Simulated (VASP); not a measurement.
A VASP calculation is set up with these files.

**POSCAR**
```
EuN
1
    6.6033072096     0.0000000000     0.0000000000
    0.0000000000     6.6033072096     0.0000000000
    0.0000000000     0.0000000000    11.6271483579
Eu N
2 2
Direct
  0.0000000000   0.5000000000   0.0000000000
  0.5000000000   0.0000000000   0.5000000000
  0.0000000000   0.0000000000   0.2500000000
  0.0000000000   0.0000000000   0.7500000000
```

File KPOINTS:
```
Automatic mesh
0
Gamma
3 3 2
0 0 0
```

### INCAR
```
SYSTEM = EuN
PREC = Accurate
ENCUT = 520
EDIFF = 1E-6
NELM = 100
ALGO = Normal
LREAL = .FALSE.
LASPH = .TRUE.
ISMEAR = 0
SIGMA = 0.05
GGA = PE
LMAXMIX = 6
LWAVE = .FALSE.
LCHARG = .FALSE.
ISIF = 2
```

POTCAR, in this order: Eu_2 N (PBE.64 set). Program: vasp_std.

The run wrote:

### standard output
```
 POSCAR found type information on POSCAR EuN
 POSCAR found :  2 types and       4 ions
 Reading from existing POTCAR
 Reading from existing POTCAR
 LDA part: xc-table for (Slater+PW92), standard interpolation
 POSCAR, INCAR and KPOINTS ok, starting setup
 WAVECAR not read
 entering main loop
       N       E                     dE             d eps       ncg     rms          rms(c)
DAV:   1     0.133928208338E+03    0.13393E+03   -0.92843E+03   252   0.105E+03
DAV:   2     0.355356984191E+02   -0.98393E+02   -0.97582E+02   344   0.320E+02
DAV:   3    -0.790276076054E+01   -0.43438E+02   -0.43158E+02   312   0.706E+01
DAV:   4    -0.144675311339E+02   -0.65648E+01   -0.64769E+01   344   0.412E+01
DAV:   5    -0.146868206794E+02   -0.21929E+00   -0.18420E+00   268   0.754E+00    0.134E+01
DAV:   6    -0.895980240038E+01    0.57270E+01   -0.11814E+02   246   0.247E+01    0.158E+01
DAV:   7    -0.602737306927E+01    0.29324E+01   -0.49166E+01   319   0.185E+01    0.390E+00
DAV:   8    -0.664485428607E+01   -0.61748E+00   -0.16381E+00   318   0.452E+00    0.539E+00
DAV:   9    -0.693260353599E+01   -0.28775E+00   -0.89821E-02   288   0.125E+00    0.562E+00
DAV:  10    -0.521947872064E+01    0.17131E+01   -0.72065E+00   296   0.554E+00    0.104E+00
DAV:  11    -0.539470450052E+01   -0.17523E+00   -0.12369E+00   328   0.268E+00    0.261E+00
DAV:  12    -0.524862671168E+01    0.14608E+00   -0.14504E+00   312   0.185E+00    0.528E-01
DAV:  13    -0.525618706169E+01   -0.75604E-02   -0.49407E-02   328   0.112E+00    0.208E-01
DAV:  14    -0.526012041330E+01   -0.39334E-02   -0.17401E-02   320   0.386E-01    0.442E-01
DAV:  15    -0.525660968924E+01    0.35107E-02   -0.48948E-02   312   0.343E-01    0.116E-01
DAV:  16    -0.525881377564E+01   -0.22041E-02   -0.11994E-02   360   0.258E-01    0.305E-01
DAV:  17    -0.525744606278E+01    0.13677E-02   -0.32525E-03   296   0.130E-01    0.192E-01
DAV:  18    -0.525687876211E+01    0.56730E-03   -0.81309E-03   312   0.130E-01    0.414E-02
DAV:  19    -0.525690693128E+01   -0.28169E-04   -0.44171E-04   336   0.853E-02    0.144E-02
DAV:  20    -0.525690954764E+01   -0.26164E-05   -0.22445E-05   256   0.226E-02    0.118E-02
DAV:  21    -0.525691046546E+01   -0.91782E-06   -0.53709E-05   272   0.182E-02    0.416E-03
DAV:  22    -0.525691105445E+01   -0.58899E-06   -0.51555E-06   200   0.974E-03
   1 F= -.52569111E+01 E0= -.52278118E+01  d E =-.581985E-01
```

### OUTCAR
```
------------------------ aborting loop because EDIFF is reached ----------------------------------------
  FORCE on cell =-STRESS in cart. coord.  units (eV):
  Direction    XX          YY          ZZ          XY          YZ          ZX
  --------------------------------------------------------------------------------------
  Total       -5.7151736     -5.7151736     -8.0782830      0.0000000      0.0000000      0.0000000
  in kB      -18.0610830    -18.0610830    -25.5289778      0.0000000      0.0000000      0.0000000
  external PRESSURE =     -20.5503812 kB  Pullay stress =       0.0000000 kB
  volume of cell :      506.99
      direct lattice vectors                 reciprocal lattice vectors
     6.603307210  0.000000000  0.000000000     0.151439266  0.000000000  0.000000000
     0.000000000  6.603307210  0.000000000     0.000000000  0.151439266  0.000000000
     0.000000000  0.000000000 11.627148358     0.000000000  0.000000000  0.086005611
 POSITION                                       TOTAL-FORCE (eV/Angst)
 -----------------------------------------------------------------------------------
      0.00000      3.30165      0.00000         0.000000     -0.000000      0.000000
      3.30165      0.00000      5.81357         0.000000     -0.000000      0.000000
      0.00000      0.00000      2.90679        -0.000000     -0.000000      0.000000
      0.00000      0.00000      8.72036         0.000000      0.000000     -0.000000
 -----------------------------------------------------------------------------------
    total drift:                                0.000000      0.000000      0.000000
  FREE ENERGIE OF THE ION-ELECTRON SYSTEM (eV)
  ---------------------------------------------------
  free  energy   TOTEN  =        -5.2569110545 eV

  energy  without entropy=       -5.1987125278  energy(sigma->0) =       -5.22781179
```
(Selected blocks of OUTCAR.)

Question: Read input and log: which fault does this run have?
(A) NBANDS is too small to hold all electrons
(B) EDIFF is too loose for the force threshold
(C) the mesh has unequal divisions along equivalent axes and breaks the lattice's symmetry
(D) the lattice was typed in bohr, and VASP reads ångström

Answer: D, the lattice was typed in bohr, and VASP reads ångström. The run ends without an error. Against the sound run, the energy per atom (σ→0) goes up by 3.772 eV/atom; the pressure falls by 10.03 GPa; the volume grows by 570 %.

To mend it, correct POSCAR, correct KPOINTS.
File POSCAR:
```
EuN
1
    3.4943680000     0.0000000000     0.0000000000
    0.0000000000     3.4943680000     0.0000000000
    0.0000000000     0.0000000000     6.1529070000
Eu N
2 2
Direct
  0.0000000000   0.5000000000   0.0000000000
  0.5000000000   0.0000000000   0.5000000000
  0.0000000000   0.0000000000   0.2500000000
  0.0000000000   0.0000000000   0.7500000000
```
**KPOINTS**
```
Automatic mesh
0
Gamma
5 5 3
0 0 0
```
The mended run (PBE GGA, plane waves, VASP's PBE PAW potentials (set 64)) converges, and its OSZICAR ends with
```
   1 F= -.20318425E+02 E0= -.20314064E+02  d E =-.872142E-02
```

The structure was generated: EuN was put into the PtS type (P4_2/mmc), which need not be its known phase. The cell was not relaxed at this level. The 4f electrons are frozen in the core of the lanthanide potential, so 4f levels, which can set the real gap, and their magnetism are missing. Eu_2 also fixes europium as divalent, while in EuN it is trivalent, so the N 2p states lack electrons and the energies of both runs are those of a wrong valence state. Both runs are without spin polarization, which matters most for the nearly isolated atoms of the stretched cell.
